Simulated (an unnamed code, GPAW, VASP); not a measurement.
## CrB (I4_1/amd, 8 atoms in the cell) computed with different codes at matched settings

Self-consistent single point.

```
CrB
1.0
   -1.45024     1.45024     7.80152
    1.45024    -1.45024     7.80152
    1.45024     1.45024    -7.80152
Cr B
4 4
Direct
  0.19757   0.19757   0.00000
  0.94757   0.44757   0.50000
  0.55243   0.05243   0.50000
  0.80243   0.80243   0.00000
  0.34227   0.34227   0.00000
  0.09227   0.59227   0.50000
  0.40773   0.90773   0.50000
  0.65773   0.65773   0.00000
```

All programs got the same cell, k-point mesh and kind of occupations (in the unnamed code's words: kpoints.mp_grid.grid = 7 7 7; scf.occupations.method = gaussian; scf.occupations.width = 0.05 eV); potentials, basis and cutoffs are each program's usual ones.

```tsv
code	model	pressure (GPa)	largest force (eV/Å)	cutoff
GPAW	PBEsol, GPAW PAW datasets PBEsol (made by gpaw-setup)	–	0.067	900 eV
VASP	PBEsol, VASP's PBE PAW potentials (set 64)	-4.10	0.016	400 eV
unnamed code	PBEsol, PAW files made with PBE	-3.20	0.027	default
```

Size of the force on each atom (eV/Å): Sizes of forces hide their directions.

| code | Cr1 | Cr2 | Cr3 | Cr4 | B5 | B6 | B7 | B8 |
|---|---|---|---|---|---|---|---|---|
| GPAW | 0.067 | 0.067 | 0.067 | 0.067 | 0.036 | 0.036 | 0.036 | 0.036 |
| VASP | 0.011 | 0.011 | 0.011 | 0.011 | 0.016 | 0.016 | 0.016 | 0.016 |
| unnamed code | 0.027 | 0.027 | 0.027 | 0.027 | 0.003 | 0.003 | 0.003 | 0.003 |

A dash marks a value that a program does not give, or that is left out as unsure.

The spread over the programs that give each value: pressure within 0.90 GPa; largest force within 0.051 eV/Å.

The starting cell comes from a database of computed structures (which also holds hypothetical and non-ambient phases and stackings), without a prior relaxation at this level. On the unnamed code's run: Spin polarisation is off. In the base run, with a pressure of about -3 GPa the cell is away from its equilibrium volume at this level.

**Question.** Why do the programs differ, and what cannot be compared?

**Answer.** Differences of this kind can come from the potentials, where these differ, and from what each basis and cutoff leave unconverged. The valence holds different numbers of electrons (GPAW 36, VASP 60, the unnamed code 68). The zero of total energies and Fermi levels follows the potentials and each program's conventions, so they are not compared here. The unnamed code's pressure is given at a fixed set of plane waves, as the other plane-wave codes print theirs; with its correction for the finite basis it is -3.06 GPa. The pressure of GPAW is left out: its cutoff lies under the one at which its stress was checked.

VASP's run is marked for a possible Pulay error in its stress at this cutoff; no cutoff test was made.

Left out of this page: Quantum ESPRESSO and ABINIT (stopped by limits of time or memory); FLEUR (not drawn, or without a comparable value); SIESTA (unsound by tests on forces, stress, charge or solver warnings).

Keys are those of the unnamed code.
